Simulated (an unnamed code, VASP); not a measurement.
# ZrGa2SeS4 (1T-ZrSSe under alpha-Ga2S3 ferroelectric layer, AA') in two plane-wave programs, part 2 of 2

Aim: how closely do two programs agree when they are given the same cell, functional and k mesh? Of the first pair: The structure shown is the start of the unnamed-code relaxation below; VASP solves that cell, so the two are compared at the walk's first step.

VASP 6.6.1 and the unnamed code.

So far: Starting point; the unnamed code: relaxation, PBE with D3(BJ).

### 3. VASP: single point, PBE with D3(BJ), start cell, pair 1

Level of this step: PBE with D3(BJ); plane waves and PAW (Se, Zr_sv, S, Ga_d) (VASP).

The same cell, functional, mesh and smearing now go to VASP, with its own data sets.

Lines of VASP's logs that name or quote its potential files are left out.

The input, INCAR:

```
SYSTEM = ZrGa2SeS4
PREC = Accurate
ENCUT = 400
EDIFF = 1E-06
NELM = 120
ISMEAR = -1
SIGMA = 0.05
LREAL = .FALSE.
ALGO = Normal
GGA = PE
IVDW = 12
NBANDS = 42
LASPH = .TRUE.
LORBIT = 11
LWAVE = .FALSE.
LCHARG = .FALSE.
ISIF = 2
LDIPOL = .TRUE.
IDIPOL = 3
DIPOL = 0.5 0.5 0.505
LVHAR = .TRUE.
GGA_COMPAT = .FALSE.
EFERMI = MIDGAP
NELMDL = -8
KPAR = 2
```

The input, POSCAR:

```
ZrGa2SeS4
1.0
    3.6950000000      0.0000000000      0.0000000000
   -1.8475000000      3.1999640000      0.0000000000
    0.0000000000      0.0000000000     56.0065430000
Se Zr S Ga
1 1 4 2
Direct
    0.6666667188      0.3333334375      0.3883474829
    0.0000000000      0.0000000000      0.4200345128
    0.3333332812      0.6666665625      0.4473094867
    0.3333332812      0.6666665625      0.5008746567
    0.0000000000      0.0000000000      0.5615372832
    0.3333332812      0.6666665625      0.6116525171
    0.0000000000      0.0000000000      0.5210063046
    0.6666667188      0.3333334375      0.5893336962
```

The input, KPOINTS:

```
Automatic mesh
0
Gamma
12 12 1
0 0 0
```

PAW data sets: Se, Zr_sv, S and Ga_d (PBE family, release 64).

Started as:

```sh
$ mpirun -np 2 vasp_std
```

Numbers of over 12 decimals in the logs are rounded to 6 here.

The program printed:

```text
[banner, memory and clock lines left out]
running    2 mpi-ranks, on    1 nodes
 distrk:  each k-point on    1 cores,    2 groups
 distr:  one band on    1 cores,    1 groups

 POSCAR found type information on POSCAR SeZrS Ga
 POSCAR found :  4 types and       8 ions
 LDA part: xc-table for (Slater+PW92), standard interpolation
|                                                                             |
|           W    W    AA    RRRRR   N    N  II  N    N   GGGG   !!!           |
|           W    W   A  A   R    R  NN   N  II  NN   N  G    G  !!!           |
|           W    W  A    A  R    R  N N  N  II  N N  N  G       !!!           |
|           W WW W  AAAAAA  RRRRR   N  N N  II  N  N N  G  GGG   !            |
|           WW  WW  A    A  R   R   N   NN  II  N   NN  G    G                |
|           W    W  A    A  R    R  N    N  II  N    N   GGGG   !!!           |
|                                                                             |
|     One of the lattice vectors is very long (>50 A), but AMIN is rather     |
|     large. This can spoil convergence since charge sloshing might occur     |
|     along the long lattice vector. If problems with convergence are         |
|     observed, try to decrease AMIN to a smaller value (e.g. 0.01).          |
|     Note: This warning only applies if the self-consistency cycle is        |
|     used.                                                                   |
|                                                                             |

 POSCAR, INCAR and KPOINTS ok, starting setup
 FFT: planning ... GRIDC
 FFT: planning ... GRID_SOFT
 FFT: planning ... GRID
 WAVECAR not read
 entering main loop
       N       E                     dE             d eps       ncg     rms          rms(c)
DAV:   1     0.550551052346E+03    0.55055E+03   -0.24819E+04  1956   0.111E+03
DAV:   2     0.363849381479E+02   -0.51417E+03   -0.50272E+03  2192   0.288E+02
DAV:   3    -0.371483981432E+02   -0.73533E+02   -0.72761E+02  1940   0.114E+02
DAV:   4    -0.437983220420E+02   -0.66499E+01   -0.66332E+01  2812   0.330E+01
DAV:   5    -0.440703659495E+02   -0.27204E+00   -0.27187E+00  2512   0.484E+00
DAV:   6    -0.440823378018E+02   -0.11972E-01   -0.11970E-01  2574   0.112E+00
DAV:   7    -0.440828482177E+02   -0.51042E-03   -0.51036E-03  2480   0.211E-01
DAV:   8    -0.440828804227E+02   -0.32205E-04   -0.32203E-04  2806   0.508E-02    0.161E+01
DAV:   9    -0.412480259569E+02    0.28349E+01   -0.86801E+00  1982   0.288E+01    0.930E+00
DAV:  10    -0.412150341117E+02    0.32992E-01   -0.25443E+00  2256   0.758E+00    0.399E+00
DAV:  11    -0.412023256992E+02    0.12708E-01   -0.45857E-01  2120   0.472E+00    0.180E+00
DAV:  12    -0.412027940494E+02   -0.46835E-03   -0.10090E-01  2140   0.153E+00    0.735E-01
DAV:  13    -0.412021630094E+02    0.63104E-03   -0.18592E-02  2112   0.101E+00    0.322E-01
DAV:  14    -0.412019657158E+02    0.19729E-03   -0.46446E-03  2138   0.412E-01    0.878E-02
[...]
DAV:  23    -0.412025080536E+02   -0.48714E-04   -0.16040E-06  1448   0.357E-03    0.134E-03
DAV:  24    -0.412025389844E+02   -0.30931E-04   -0.35549E-07  1188   0.243E-03    0.114E-03
DAV:  25    -0.412025588965E+02   -0.19912E-04   -0.44591E-07  1256   0.208E-03    0.895E-04
DAV:  26    -0.412025695293E+02   -0.10633E-04   -0.11225E-07  1110   0.143E-03    0.418E-04
DAV:  27    -0.412025769101E+02   -0.73808E-05   -0.14855E-07  1152   0.110E-03    0.314E-04
DAV:  28    -0.412025804090E+02   -0.34989E-05   -0.67674E-08  1068   0.834E-04    0.187E-04
DAV:  29    -0.412025815329E+02   -0.11239E-05   -0.31079E-08  1040   0.578E-04    0.145E-04
DAV:  30    -0.412025817894E+02   -0.25644E-06   -0.96016E-09   874   0.448E-04
   1 F= -.43333170E+02 E0= -.43332294E+02  d E =-.175138E-02
```

From OUTCAR (step 3):

```text
ion  position               nearest neighbor table
   1  0.667  0.333  0.388-   2 2.77   2 2.77   2 2.77
   2  0.000  0.000  0.420-   3 2.62   3 2.62   3 2.62   1 2.77   1 2.77   1 2.77
   3  0.333  0.667  0.447-   2 2.62   2 2.62   2 2.62
   4  0.333  0.667  0.501-   7 2.41   7 2.41   7 2.41
   5  0.000  0.000  0.562-   7 2.27   8 2.64   8 2.64   8 2.64
   6  0.333  0.667  0.612-   8 2.47   8 2.47   8 2.47
   7  0.000  0.000  0.521-   5 2.27   4 2.41   4 2.41   4 2.41
   8  0.667  0.333  0.589-   6 2.47   6 2.47   6 2.47   5 2.64   5 2.64   5 2.64

  LATTYP: Found a hexagonal cell.
 ALAT       =     3.6950000000
 C/A-ratio  =    15.1573864682

 Subroutine GETGRP returns: Found  6 space group operations
 (whereof  6 operations were pure point group operations)

The static configuration has the point symmetry C_3v.

 Found     19 irreducible k-points:

   k-points           NKPTS =     19   k-points in BZ     NKDIM =     19   number of bands    NBANDS=     42

   dimension x,y,z NGX =    24 NGY =   24 NGZ =  378
   dimension x,y,z NGXF=    48 NGYF=   48 NGZF=  756

   ENCUT  =  400.0 eV  29.40 Ry    5.42 a.u.   6.03  6.03 91.33*2*pi/ulx,y,z

   NELECT =      68.0000    total number of electrons

 k-points in reciprocal lattice and weights: Automatic mesh
   0.00000000  0.00000000  0.00000000       0.007
   0.08333333 -0.00000000  0.00000000       0.042
   0.16666667 -0.00000000  0.00000000       0.042
   0.25000000  0.00000000  0.00000000       0.042
   0.33333333  0.00000000  0.00000000       0.042
   0.41666667 -0.00000000  0.00000000       0.042
   0.50000000  0.00000000  0.00000000       0.021
   0.08333333  0.08333333  0.00000000       0.042
   0.16666667  0.08333333  0.00000000       0.083
[...]
0.33333333  0.25000000  0.00000000       0.083
   0.33333333  0.33333333  0.00000000       0.014

 dipolmoment           0.000000      0.000000      0.071459 electrons x Angstroem

 average (electrostatic) potential at core
       1 -60.8994       2 -87.9908       3 -94.5526       4 -95.2524       5 -94.2577
       6 -93.7514       7 -74.0833       8 -73.1597

 E-fermi :  -3.2963

 k-point     1 :       0.0000    0.0000    0.0000
  band No.  band energies     occupation
    ...
     30      -3.8990      1.99999
     31      -3.5920      1.99461
     32      -3.5920      1.99461
     33      -3.4233      1.85377
     34      -3.4233      1.85377
     35      -2.2449      0.00000
     36      -2.2449      0.00000
     37      -2.2198      0.00000
     38      -1.7161      0.00000
     39      -0.9033      0.00000
    ...

 k-point     2 :       0.0833   -0.0000    0.0000
  band No.  band energies     occupation
    ...
     30      -4.0819      2.00000
     31      -3.9477      2.00000
     32      -3.8582      1.99997
     33      -3.6379      1.99785
     34      -3.5385      1.98438
     35      -2.2391      0.00000
     36      -2.0053      0.00000
     37      -1.9276      0.00000
     38      -1.4959      0.00000
     39      -0.6181      0.00000
    ...

 k-point     3 :       0.1667   -0.0000    0.0000
  band No.  band energies     occupation
    ...
     30      -4.4242      2.00000
     31      -4.3174      2.00000
     32      -4.1941      2.00000
     33      -3.9862      2.00000
     34      -3.5354      1.98337
     35      -2.4145      0.00000
     36      -1.5862      0.00000
     37      -1.5272      0.00000
     38      -1.1871      0.00000
     39      -0.3894      0.00000
    ...

 Edisp (eV)   -2.13059

  Total      -5.90757    -5.90757    -7.60228     0.00000     0.00000     0.00000
  in kB     -14.29293   -14.29294   -18.39316     0.00000     0.00000     0.00000
  external pressure =      -15.66 kB  Pullay stress =        0.00 kB

  energy-cutoff  :      400.00
  volume of cell :      662.21
      direct lattice vectors                 reciprocal lattice vectors
     3.695000000  0.000000000  0.000000000     0.270635995  0.156251758  0.000000000
    -1.847500000  3.199964000  0.000000000     0.000000000  0.312503516  0.000000000
     0.000000000  0.000000000 56.006543000     0.000000000  0.000000000  0.017855057

 POSITION                                       TOTAL-FORCE (eV/Angst)
 -----------------------------------------------------------------------------------
      1.84750      1.06665     21.75000         0.000000     -0.000000      1.247051
      0.00000      0.00000     23.52468        -0.000000      0.000000     -0.058732
     -0.00000      2.13331     25.05226        -0.000000      0.000000     -1.614775
     -0.00000      2.13331     28.05226         0.000000      0.000000      1.191977
      0.00000      0.00000     31.44976        -0.000000      0.000000     -0.194056
     -0.00000      2.13331     34.25654         0.000000      0.000000     -1.135868
      0.00000      0.00000     29.17976        -0.000000      0.000000     -0.057241
      1.84750      1.06665     33.00654        -0.000000      0.000000      0.621643
 -----------------------------------------------------------------------------------
    total drift:                                0.000001      0.000286     -0.002512

  FREE ENERGIE OF THE ION-ELECTRON SYSTEM (eV)
  ---------------------------------------------------
  free  energy   TOTEN  =       -43.3331701566 eV

  energy  without entropy=      -43.3314187748  energy(sigma->0) =      -43.33229447

 vacuum level on the upper side and lower side of the slab         3.317         2.224

 total charge
# of ion       s       p       d       tot
------------------------------------------
    1        1.469   2.339   0.025   3.833
    2        2.162   6.002   1.405   9.569
    3        1.351   2.373   0.000   3.724
    4        1.359   2.325   0.000   3.684
    5        1.348   2.354   0.000   3.703
    6        1.360   2.301   0.000   3.661
    7        0.834   0.685  10.029  11.548
    8        0.783   0.587  10.032  11.401
--------------------------------------------------
tot         10.666  18.967  21.490  51.123

[... 3 further parts left out ...]
```

### 4. Differences

Known differences besides the potentials themselves: the unnamed code cuts the interaction across the vacuum, VASP repeats the sheet with a dipole correction (LDIPOL); the data sets hold 78 valence electrons in the unnamed code (on its default PAW (the set named soft_2) files) and 68 in VASP; the cutoff is 420 eV in the unnamed code and 400 eV in VASP. Total energies have different zeros and are not compared.

Forces (eV/Å; atoms numbered as in POSCAR):

| atom | unnamed code x, y, z | VASP x, y, z |
| --- | --- | --- |
| Se1 | 0.000, 0.000, 1.260 | 0.000, 0.000, 1.247 |
| Zr2 | 0.000, 0.000, -0.063 | 0.000, 0.000, -0.059 |
| S3 | 0.000, 0.000, -1.621 | 0.000, 0.000, -1.615 |
| S4 | 0.000, 0.000, 1.196 | 0.000, 0.000, 1.192 |
| S5 | 0.000, 0.000, -0.174 | 0.000, 0.000, -0.194 |
| S6 | 0.000, 0.000, -1.137 | 0.000, 0.000, -1.136 |
| Ga7 | 0.000, 0.000, -0.070 | 0.000, 0.000, -0.057 |
| Ga8 | 0.000, 0.000, 0.610 | 0.000, 0.000, 0.622 |

The forces differ by 6.3 meV/Å r.m.s., which is 1.1 % of the r.m.s. force of 0.552 eV/Å (both taken over all components). Where the cell holds vacuum, a pressure given here is an average over it and none of the material.

### 5. The unnamed code: relaxation, PBE with D3(BJ)

This run makes the geometry at which the two programs are then compared.

The structure compared here is the end of the unnamed-code relaxation.

This is the run of step 2 again, met here at its other cell.

### 6. VASP: single point, PBE with D3(BJ), relaxed cell, pair 2

The same cell, functional, mesh and smearing now go to VASP, with its own data sets.

INCAR, as its differences from that of step 3:

```diff
@@ -19,3 +19,3 @@
 IDIPOL = 3
-DIPOL = 0.5 0.5 0.505
+DIPOL = 0.5 0.5 0.506
 LVHAR = .TRUE.
```

The input, POSCAR:

```
ZrGa2SeS4
1.0
    3.6388866366      0.0000000000      0.0000000000
   -1.8194433183      3.1513682688      0.0000000000
    0.0000000000      0.0000000000     56.0065432647
Se Zr S Ga
1 1 4 2
Direct
    0.6666666667      0.3333333333      0.3871768351
    0.0000000000      0.0000000000      0.4170520777
    0.3333333333      0.6666666667      0.4425640739
    0.3333333333      0.6666666667      0.5052286865
    0.0000000000      0.0000000000      0.5631621554
    0.3333333333      0.6666666667      0.6106867728
    0.0000000000      0.0000000000      0.5237990243
    0.6666666667      0.3333333333      0.5904263061
```

KPOINTS is that of step 3.

Started as:

```sh
$ mpirun -np 2 vasp_std
```

The program printed:

```text
[banner, memory and clock lines left out]
running    2 mpi-ranks, on    1 nodes
[...]
LDA part: xc-table for (Slater+PW92), standard interpolation
 [... a notice as in an earlier step ...]

 POSCAR, INCAR and KPOINTS ok, starting setup
[...]
entering main loop
       N       E                     dE             d eps       ncg     rms          rms(c)
DAV:   1     0.555759738068E+03    0.55576E+03   -0.25069E+04  1980   0.111E+03
DAV:   2     0.363758988640E+02   -0.51938E+03   -0.50755E+03  2222   0.291E+02
DAV:   3    -0.378361711271E+02   -0.74212E+02   -0.73592E+02  1970   0.116E+02
DAV:   4    -0.439593897014E+02   -0.61232E+01   -0.61060E+01  2832   0.324E+01
[...]
DAV:  31    -0.415826925644E+02   -0.10911E-05   -0.22316E-08  1026   0.612E-04    0.157E-04
DAV:  32    -0.415826938545E+02   -0.12901E-05   -0.26501E-08  1044   0.512E-04    0.189E-04
DAV:  33    -0.415826939759E+02   -0.12132E-06   -0.60655E-09   924   0.371E-04
   1 F= -.43772804E+02 E0= -.43772243E+02  d E =-.112290E-02
```

Parts of OUTCAR (step 6):

```text
 Edisp (eV)   -2.19011

  Total      -0.11841    -0.11841    -0.13018     0.00000     0.00000     0.00000
  in kB      -0.29538    -0.29538    -0.32474     0.00000     0.00000     0.00000
  external pressure =       -0.31 kB  Pullay stress =        0.00 kB

 POSITION                                       TOTAL-FORCE (eV/Angst)
 -----------------------------------------------------------------------------------
      1.81944      1.05046     21.68444         0.000000      0.000000     -0.019461
      0.00000      0.00000     23.35765         0.000000     -0.000000      0.005365
     -0.00000      2.10091     24.78648        -0.000000      0.000000      0.012877
     -0.00000      2.10091     28.29611        -0.000000     -0.000000     -0.008867
      0.00000      0.00000     31.54077        -0.000000      0.000000     -0.035261
     -0.00000      2.10091     34.20246         0.000000      0.000000     -0.000351
      0.00000      0.00000     29.33617         0.000000     -0.000000      0.029885
      1.81944      1.05046     33.06774        -0.000000     -0.000000      0.015813
 -----------------------------------------------------------------------------------
    total drift:                               -0.000000      0.000001      0.001756

  FREE ENERGIE OF THE ION-ELECTRON SYSTEM (eV)
  ---------------------------------------------------
  free  energy   TOTEN  =       -43.7728042110 eV

  energy  without entropy=      -43.7716813132  energy(sigma->0) =      -43.77224276

[... 1 part as in an earlier step ...]

[... 2 further parts left out ...]
[key lines of the parts left out:]
E-fermi :  -3.1968
```

### 7. Side by side

What differs besides the data sets and the points named for the pairs above, as far as they apply: the data sets hold 78 valence electrons in the unnamed code (on its default PAW (the set named soft_2) files) and 68 in VASP. Total energies have different zeros and are not compared.

The two programs side by side:

| quantity | unnamed code | VASP | difference |
| --- | --- | --- | --- |
| gap on the k mesh (eV) | 0.406 | 0.401 | +0.005 |

The largest component of a force difference here is 34 meV/Å. A gap on the mesh is an upper bound, since the band edges may lie between its points. Where the cell holds vacuum, a pressure given here is an average over it and none of the material.

### 8. What came out

```json
{
 "r.m.s. force difference (single point, PBE with D3(BJ), start cell, pair 1)": "1.1 % of the r.m.s. force",
 "difference in gap on the k mesh (single point, PBE with D3(BJ), relaxed cell, pair 2)": "0.0045 eV",
 "r.m.s. force difference (single point, PBE with D3(BJ), relaxed cell, pair 2)": "11 meV/Å"
}
```

The r.m.s. force difference is 11 meV/Å (single point, PBE with D3(BJ), relaxed cell, pair 2), within the 12 meV/Å picked in this series as the mark of a large difference. The data sets hold unlike numbers of valence electrons (78 in the unnamed code and 68 in VASP), so part of the differences may come from the potentials. Such differences can come from data sets, numerical settings and the points named under the comparisons, not from the functional's error against experiment.

[Lines on the potential files, build, host, timing and source positions are cut from VASP's logs without a mark.]

[Logs are printed without paths, hosts, clocks, repeated set-up lines and the standing remarks that a program may print on its own settings, such as how far it seeks lower states.]

[Hosts, paths, dates, database ids (printed as entryN), source tags and the programs' standing remarks are cut or masked in the printed files.]

[VASP runs that did not converge can be left out without a line of their own.]
